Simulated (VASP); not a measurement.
# Si25H10F4 in VASP: further runs

Runs on Si25H10F4. Level: LDA. Tasks: single point.

Everything below comes from runs of VASP 6.6.1. Logs are shortened: lines on timing, memory, paths and dates and some standing lists are left out, and cuts for length are marked.

### Step 1. The cell of the first run

The cell holds a slab with vacuum, 39 atoms: a = 11.519 Å, b = 7.679 Å, c = 17.869 Å, α = 90.00°, β = 90.00°, γ = 60.00°.

### Step 2. Single point, LDA

INCAR reads:

```
SYSTEM = Si25H10F4
PREC     = Accurate       ! precision mode
ENCUT    = 520            ! plane-wave cutoff, eV
EDIFF    = 1E-6           ! SCF threshold, eV
ISMEAR   = 0              ! smearing method
SIGMA    = 0.02           ! smearing width, eV
LREAL    = Auto         
LASPH    = .TRUE.         ! aspherical terms in the spheres
NELM     = 120            ! most SCF steps
ALGO     = Normal         ! electronic algorithm
ISIF     = 2              ! what is computed and relaxed
LWAVE    = .FALSE.        ! write WAVECAR
LCHARG   = .FALSE.        ! write CHGCAR
NBANDS   = 94             ! bands
GGA_COMPAT= .FALSE.      
NELMDL   = -8
```

KPOINTS reads:

```
Automatic mesh
0
G
  1 2 1
  0 0 0
```

POSCAR reads:

```
Si25H10F4
1.0
   11.5187690000      0.0000000000      0.0000000000
    3.8395900000      6.6503650000      0.0000000000
    0.0000000000      0.0000000000     17.8687650000
H Si F
10 25 4
Direct
    0.1111111000      0.1666667000      0.0559636000
    0.4444444000      0.1666667000      0.0559636000
    0.7777778000      0.1666667000      0.0559636000
    0.1111111000      0.6666667000      0.0559636000
    0.4444444000      0.6666667000      0.0559636000
    0.7777778000      0.6666667000      0.0559636000
    0.6442910480     -0.0056066392      0.4345416272
    0.0028186619      0.4846041784      0.4355202910
    0.3318654593      0.4481247109      0.4377470887
    0.6522412501      0.4944188001      0.4353512451
    0.1111111000      0.1666667000      0.1399089000
    0.4444444000      0.1666667000      0.1399089000
    0.7777778000      0.1666667000      0.1399089000
    0.1111111000      0.6666667000      0.1399089000
    0.4444444000      0.6666667000      0.1399089000
    0.7777778000      0.6666667000      0.1399089000
   -0.1121055320      0.3325531212      0.1833872587
    0.2208199821      0.3356119568      0.1782874013
    0.5545433200      0.3330361963      0.1804774270
   -0.1123487039      0.8337589768      0.1830106675
    0.2269669769      0.8411232165      0.1899938862
    0.5566075213      0.8305092322      0.1779598379
   -0.1156007649      0.3056466329      0.3139328398
    0.2068029609      0.3116710484      0.3059604277
    0.5447579068      0.3203785766      0.3098031902
   -0.1279609962      0.8251503305      0.3128685064
    0.1840348373      0.8087065840      0.3279148924
    0.5414249464      0.8117757224      0.3059127534
   -0.0296135240     -0.0084028248      0.3746094111
    0.3075605904     -0.0404131004      0.3080892453
    0.6462356749     -0.0122233388      0.3505123212
   -0.0129977215      0.4875266143      0.3518397208
    0.3244287831      0.4635358810      0.3537737489
    0.6582296783      0.4825528383      0.3510738814
    0.7966526864      0.4991133546      0.5597540858
    0.7642418634      0.6805106891      0.5074104078
    0.6641819124      0.5023110228      0.5804218565
    0.8951280690      0.2973220861      0.5203215273
    0.8632606945      0.5186414693      0.6327430718
```

Potentials or basis: VASP PAW LDA potentials, release 64 (H, Si, F).

Run with:

```bash
$ cat potpaw_LDA.64/H/POTCAR potpaw_LDA.64/Si/POTCAR potpaw_LDA.64/F/POTCAR > POTCAR
$ mpirun -np 1 vasp_std > vasp.out
```

OUTCAR:

```text
SYSTEM = Si25H10F4
   PREC = Accurate
   ENCUT = 520
   EDIFF = 1E-6
   ISMEAR = 0
   LREAL = Auto
   LASPH = .TRUE.
   NELM = 120
   ISIF = 2
   NELMDL = -8

 ion  position               nearest neighbor table
   1  0.111  0.167  0.056-  11 1.50
   2  0.444  0.167  0.056-  12 1.50
   3  0.778  0.167  0.056-  13 1.50
   4  0.111  0.667  0.056-  14 1.50
   5  0.444  0.667  0.056-  15 1.50
   6  0.778  0.667  0.056-  16 1.50
   7  0.644  0.994  0.435-  31 1.50
   8  0.003  0.485  0.436-  32 1.51
   9  0.332  0.448  0.438-  33 1.50
  10  0.652  0.494  0.435-  34 1.51
  11  0.111  0.167  0.140-   1 1.50  18 2.32  21 2.34  17 2.36
  12  0.444  0.167  0.140-   2 1.50  19 2.32  18 2.33  22 2.34
  13  0.778  0.167  0.140-   3 1.50  17 2.33  19 2.34  20 2.34
  14  0.111  0.667  0.140-   4 1.50  18 2.31  20 2.36  21 2.48
  15  0.444  0.667  0.140-   5 1.50  22 2.31  19 2.33  21 2.35
  16  0.778  0.667  0.140-   6 1.50  22 2.31  20 2.34  17 2.35
  17  0.888  0.333  0.183-  13 2.33  23 2.34  16 2.35  11 2.36
  18  0.221  0.336  0.178-  24 2.30  14 2.31  11 2.32  12 2.33
  19  0.555  0.333  0.180-  25 2.32  12 2.32  15 2.33  13 2.34
  20  0.888  0.834  0.183-  26 2.33  16 2.34  13 2.34  14 2.36
  21  0.227  0.841  0.190-  11 2.34  15 2.35  14 2.48  27 2.55  30 2.64
  22  0.557  0.831  0.178-  28 2.30  16 2.31  15 2.31  12 2.34
  23  0.884  0.306  0.314-  32 2.34  17 2.34  34 2.35  29 2.36
  24  0.207  0.312  0.306-  18 2.30  32 2.34  33 2.35  30 2.35
  25  0.545  0.320  0.310-  19 2.32  34 2.33  31 2.33  33 2.34
  26  0.872  0.825  0.313-  20 2.33  32 2.35  31 2.35  29 2.36
  27  0.184  0.809  0.328-  30 2.27  29 2.30  33 2.36  21 2.55
  28  0.541  0.812  0.306-  22 2.30  34 2.33  30 2.34  31 2.36
  29  0.970  0.992  0.375-  27 2.30  26 2.36  23 2.36
  30  0.308  0.960  0.308-  27 2.27  28 2.34  24 2.35  21 2.64
  31  0.646  0.988  0.351-   7 1.50  25 2.33  26 2.35  28 2.36
  32  0.987  0.488  0.352-   8 1.51  23 2.34  24 2.34  26 2.35
  33  0.324  0.464  0.354-   9 1.50  25 2.34  24 2.35  27 2.36
  34  0.658  0.483  0.351-  10 1.51  25 2.33  28 2.33  23 2.35
  35  0.797  0.499  0.560-  38 1.56  39 1.56  37 1.56  36 1.56
  36  0.764  0.681  0.507-  35 1.56
  37  0.664  0.502  0.580-  35 1.56
  38  0.895  0.297  0.520-  35 1.56
  39  0.863  0.519  0.633-  35 1.56

  LATTYP: Found a simple monoclinic cell.
 ALAT       =     7.6791800344
 B/A-ratio  =     2.3269105451
 C/A-ratio  =     1.3228755546
 COS(beta)  =    -0.1889823052

  Lattice vectors:

 A1 = (   3.8395900000,   6.6503650000,   0.0000000000)
 A2 = (   0.0000000000,   0.0000000000,  17.8687650000)
 A3 = (   7.6791790000,  -6.6503650000,   0.0000000000)

Analysis of symmetry for initial positions (statically):
=====================================================================
 Subroutine PRICEL returns:
 Original cell was already a primitive cell.

 Routine SETGRP: Setting up the symmetry group for a
 simple monoclinic supercell.

 Subroutine GETGRP returns: Found  1 space group operations
 (whereof  1 operations were pure point group operations)
 out of a pool of  4 trial point group operations.

The static configuration has the point symmetry C_1 .

Analysis of symmetry for dynamics (positions and initial velocities):
=====================================================================
 Subroutine PRICEL returns:
 Original cell was already a primitive cell.

 Routine SETGRP: Setting up the symmetry group for a
 simple monoclinic supercell.

 Subroutine GETGRP returns: Found  1 space group operations
 (whereof  1 operations were pure point group operations)
 out of a pool of  4 trial point group operations.

The dynamic configuration has the point symmetry C_1 .

 Subroutine INISYM returns: Found  1 space group operations
 (whereof  1 operations are pure point group operations),
 and found     1 'primitive' translations

----------------------------------------------------------------------------------------

                                     Primitive cell

  volume of cell :    1368.8192

[... 41 lines left out ...]
   IALGO  =     38    algorithm
   IMIX   =      4    mixing-type and parameters
     AMIX     =   0.40;   BMIX     =  1.00
     AMIX_MAG =   1.60;   BMIX_MAG =  1.00
  volume/ion in A,a.u.               =      35.10       236.85
  Fermi-wavevector in a.u.,A,eV,Ry     =   0.761937  1.439852  7.898839  0.580548
  Thomas-Fermi vector in A             =   1.861288
   LORBIT       =      0    0 simple, 1 ext, 2 COOP (PROOUT), +10 PAW based schemes
   GGA     = CA    functional components
   LHFCALC =     F    Hartree Fock is set to
   AEXX    =    0.0000 exact exchange contribution
   IVDW    =     0    specifies the selected vdW correction
   LEPSILON=     F    determine dielectric tensor
   LRPA    =     F    only Hartree local field effects (RPA)
 non-spin polarized calculation
 Gauss-broadening in eV      SIGMA  =   0.02
  energy-cutoff  :      520.00
  volume of cell :     1368.82
 maximum number of plane-waves:     36870
 NGX is ok and might be reduce to    90
   NGX = 43   NGY = 29   NGZ = 67

 number of electron     138.0000006 magnetization

 Free energy of the ion-electron system (eV)
  ---------------------------------------------------
  ext. energy  EPLUGINS =         0.00000000
  ---------------------------------------------------
  free energy    TOTEN  =      -201.65362048 eV

  energy without entropy =     -201.65362048  energy(sigma->0) =     -201.65362048

 E-fermi :  -0.8163     XC(G=0):  -4.9228

 val. band max:       -0.9434701574   @ k =   0.0000   0.5000   0.0000
 cond. band min:      -0.2201974403   @ k =   0.0000   0.0000   0.0000
 fundamental gap:      0.7232727170
 Fermi energy:        -0.8162890307

 k-point     1 :       0.0000    0.0000    0.0000
  band No.  band energies     occupation
      1     -27.5267      2.00000
      2     -26.5436      2.00000
      3     -26.5060      2.00000
      4     -26.4691      2.00000
      5     -12.3325      2.00000
      6     -11.1846      2.00000
[... 73 lines left out ...]
     80       1.8096      0.00000
     81       1.8936      0.00000

 k-point     2 :       0.0000    0.5000    0.0000
  band No.  band energies     occupation
      1     -27.5267      2.00000
      2     -26.5436      2.00000
      3     -26.5061      2.00000
      4     -26.4691      2.00000
      5     -11.7425      2.00000
      6     -11.5760      2.00000
[... 73 lines left out ...]
     80       2.0100      0.00000
     81       2.1576      0.00000
 [bands above 81 left out]

------------------------ aborting loop because EDIFF is reached ----------------------------------------

  FORCE on cell =-STRESS in cart. coord.  units (eV):
  Direction    XX          YY          ZZ          XY          YZ          ZX
  --------------------------------------------------------------------------------------
  -------------------------------------------------------------------------------------
  Total        1.9708143     -6.1048128      1.4665458     -0.6576544      0.0964548      0.3590871
  in kB        2.3068014     -7.1455695      1.7165645     -0.7697722      0.1128986      0.4203047
  external PRESSURE =      -1.0407346 kB  Pullay stress =       0.0000000 kB

 VOLUME and BASIS-vectors are now :
 -----------------------------------------------------------------------------
  energy-cutoff  :      520.00
  volume of cell :     1368.82
      direct lattice vectors                 reciprocal lattice vectors
    11.518769000  0.000000000  0.000000000     0.086814832 -0.050122567  0.000000000
     3.839590000  6.650365000  0.000000000     0.000000000  0.150367687  0.000000000
     0.000000000  0.000000000 17.868765000     0.000000000  0.000000000  0.055963577

 POSITION                                       TOTAL-FORCE (eV/Angst)
 -----------------------------------------------------------------------------------
      1.91979      1.10839      1.00000        -0.128145     -0.150518     -0.091156
      5.75938      1.10839      1.00000        -0.048994     -0.014501     -0.102133
      9.59897      1.10839      1.00000        -0.042151     -0.016553     -0.079256
      3.83959      4.43358      1.00000         0.159584      0.218414     -0.076960
      7.67918      4.43358      1.00000        -0.178215     -0.019352     -0.116409
     11.51877      4.43358      1.00000        -0.010247     -0.059616     -0.114388
[... 31 lines left out ...]
     11.45237      1.97730      9.29750         0.063711     -0.255394     -0.137303
     11.93507      3.44916     11.30634         0.161728      0.031936      0.245302
 -----------------------------------------------------------------------------------
    total drift:                                0.006431     -0.000144     -0.003198

  FREE ENERGIE OF THE ION-ELECTRON SYSTEM (eV)
  ---------------------------------------------------
  free  energy   TOTEN  =      -201.6536204845 eV

  energy  without entropy=     -201.6536204845  energy(sigma->0) =     -201.65362048
```

Wall time 19 min (1 thread of Oxide Virtual Turin-like, shared host); peak memory 0.98 GiB.

Results:

* Free energy: -201.6536 eV
* Largest force: 0.715 eV/Å
* Band gap on the k mesh: 0.72 eV (least direct gap 0.74 eV)

Forces on the atoms (eV/Å):
```
H   -0.128 -0.151 -0.091
H   -0.049 -0.015 -0.102
H   -0.042 -0.017 -0.079
H    0.160  0.218 -0.077
H   -0.178 -0.019 -0.116
H   -0.010 -0.060 -0.114
H   -0.002  0.003  0.009
H    0.002 -0.001  0.011
H   -0.001 -0.001  0.009
H    0.000  0.002  0.006
Si  -0.194  0.197  0.076
Si  -0.090 -0.094 -0.071
Si  -0.010 -0.064  0.114
Si   0.162  0.362  0.595
Si   0.069 -0.105 -0.142
Si   0.284 -0.269 -0.072
Si   0.003  0.001  0.001
Si   0.011  0.003  0.002
Si  -0.005  0.003  0.001
Si   0.014  0.001 -0.001
Si   0.005 -0.001  0.002
Si   0.006  0.007  0.000
Si  -0.003 -0.005  0.006
Si   0.006  0.003 -0.001
Si  -0.006 -0.003 -0.001
Si  -0.004  0.000  0.001
Si  -0.002  0.005 -0.003
Si   0.007 -0.004  0.005
Si   0.003  0.000  0.003
Si  -0.009  0.000  0.006
Si   0.004 -0.007  0.008
Si  -0.003  0.002  0.005
Si  -0.004  0.009  0.004
Si   0.005  0.000  0.007
Si  -0.026  0.001 -0.017
F    0.085  0.229 -0.173
F   -0.284 -0.009  0.083
F    0.064 -0.255 -0.137
F    0.162  0.032  0.245
```

Caveat: the k points lie up to 0.57 Å⁻¹ apart; there is no dipole correction, which matters where the two faces differ.

(Continued in part 2 of 2.)
